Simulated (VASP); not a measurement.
These are LDA (Ceperley-Alder, Perdew-Zunger), VASP's LDA PAW potentials (set 64) (plane waves; VASP) values and carry that method's errors.

Input for VASP

INCAR:
```
SYSTEM=TaC
PREC=Accurate; ENCUT=520; LREAL=.FALSE.
LASPH=.TRUE.
EDIFF=1E-6; NELM=100; ALGO=Normal
LMAXMIX=6
ISMEAR=1; SIGMA=0.1
IBRION=2; NSW=60; ISIF=3
EDIFFG=-0.01
LWAVE=.FALSE.; LCHARG=.FALSE.
```

POSCAR:
```
TaC
1.0
  0.0000000000   2.2106966689   2.2106966689
  2.2106966689   0.0000000000   2.2106966689
  2.2106966689   2.2106966689   0.0000000000
Ta C
1 1
direct
  0.0000000000   1.0000000000   0.0000000000
  0.5000000000   0.5000000000   0.5000000000
```

**KPOINTS**
```
Automatic mesh
0
gamma
 13 13 13
0 0 0
```

POTCAR, in this order: Ta_pv C (LDA.64 set). Program: vasp_std.

What VASP printed:

OUTCAR:
```
 ion  position               nearest neighbor table
   1  0.000  0.000  0.000-   2 2.21   2 2.21   2 2.21   2 2.21   2 2.21   2 2.21
   2  0.500  0.500  0.500-   1 2.21   1 2.21   1 2.21   1 2.21   1 2.21   1 2.21
  LATTYP: Found a face centered cubic cell.
 ALAT       =     4.4213933378
 Subroutine PRICEL returns:
 Original cell was already a primitive cell.
 Subroutine GETGRP returns: Found 48 space group operations
The static configuration has the point symmetry O_h .
The dynamic configuration has the point symmetry O_h .
 Subroutine INISYM returns: Found 48 space group operations
 Subroutine IBZKPT returns following result:
 Found     84 irreducible k-points:

 Following reciprocal coordinates:
            Coordinates               Weight
  0.000000  0.000000  0.000000      1.000000
  0.076923  0.000000  0.000000      8.000000
  0.153846  0.000000  0.000000      8.000000
  0.230769  0.000000  0.000000      8.000000
  0.307692  0.000000  0.000000      8.000000
  0.384615  0.000000  0.000000      8.000000
  0.461538  0.000000  0.000000      8.000000
  0.076923  0.076923  0.000000      6.000000
  0.153846  0.076923  0.000000     24.000000
  0.230769  0.076923  0.000000     24.000000
  0.307692  0.076923  0.000000     24.000000
  0.384615  0.076923  0.000000     24.000000
  0.461538  0.076923  0.000000     24.000000
 -0.461538  0.076923  0.000000     24.000000
 -0.384615  0.076923  0.000000     24.000000
 -0.307692  0.076923  0.000000     24.000000
 -0.230769  0.076923  0.000000     24.000000
 -0.153846  0.076923  0.000000     24.000000
 -0.076923  0.076923  0.000000     12.000000
  0.153846  0.153846  0.000000      6.000000
  0.230769  0.153846  0.000000     24.000000
  0.307692  0.153846  0.000000     24.000000
  0.384615  0.153846  0.000000     24.000000
  0.461538  0.153846  0.000000     24.000000
...
```

File OSZICAR:
```
       N       E                     dE             d eps       ncg     rms          rms(c)
DAV:   1     0.757886766928E+02    0.75789E+02   -0.83661E+03  1848   0.133E+03
DAV:   2    -0.246196492289E+02   -0.10041E+03   -0.96493E+02  2154   0.317E+02
DAV:   3    -0.277383689631E+02   -0.31187E+01   -0.30641E+01  2366   0.501E+01
DAV:   4    -0.277835220983E+02   -0.45153E-01   -0.45059E-01  2144   0.558E+00
DAV:   5    -0.277842191100E+02   -0.69701E-03   -0.69684E-03  2421   0.566E-01    0.261E+01
DAV:   6    -0.244054226360E+02    0.33788E+01   -0.16291E+01  2015   0.321E+01    0.101E+01
DAV:   7    -0.243283562447E+02    0.77066E-01   -0.34751E-01  2021   0.529E+00    0.601E+00
DAV:   8    -0.242954031560E+02    0.32953E-01   -0.69214E-02  1970   0.231E+00    0.344E-01
DAV:   9    -0.242941204345E+02    0.12827E-02   -0.85224E-03  2130   0.591E-01    0.148E-01
DAV:  10    -0.242939350448E+02    0.18539E-03   -0.11198E-03  2111   0.340E-01    0.286E-02
DAV:  11    -0.242939208494E+02    0.14195E-04   -0.68299E-05  2097   0.801E-02    0.135E-02
DAV:  12    -0.242939209603E+02   -0.11086E-06   -0.22017E-06  1815   0.172E-02
   1 F= -.24293921E+02 E0= -.24293781E+02  d E =-.242939E+02
```

### OUTCAR
```
------------------------ aborting loop because EDIFF is reached ----------------------------------------
  FORCE on cell =-STRESS in cart. coord.  units (eV):
  Direction    XX          YY          ZZ          XY          YZ          ZX
  --------------------------------------------------------------------------------------
  Total       -0.0008948     -0.0008948     -0.0008948      0.0000000      0.0000000      0.0000000
  in kB       -0.0663494     -0.0663494     -0.0663494      0.0000000      0.0000000      0.0000000
  external PRESSURE =      -0.0663494 kB  Pullay stress =       0.0000000 kB
  volume of cell :       21.61
      direct lattice vectors                 reciprocal lattice vectors
     0.000000000  2.210696669  2.210696669    -0.226173046  0.226173046  0.226173046
     2.210696669  0.000000000  2.210696669     0.226173046 -0.226173046  0.226173046
     2.210696669  2.210696669  0.000000000     0.226173046  0.226173046 -0.226173046
  FREE ENERGIE OF THE ION-ELECTRON SYSTEM (eV)
  ---------------------------------------------------
  free  energy   TOTEN  =       -24.2939209603 eV

  energy  without entropy=      -24.2934996696  energy(sigma->0) =      -24.29378053

 reached required accuracy - stopping structural energy minimisation
```
(Selected blocks of OUTCAR.)

The compound is TaC in the rock salt structure. It was relaxed first. The start is the result of an earlier pass. The electron count is odd and the run is not spin-polarised, which forces a metal.
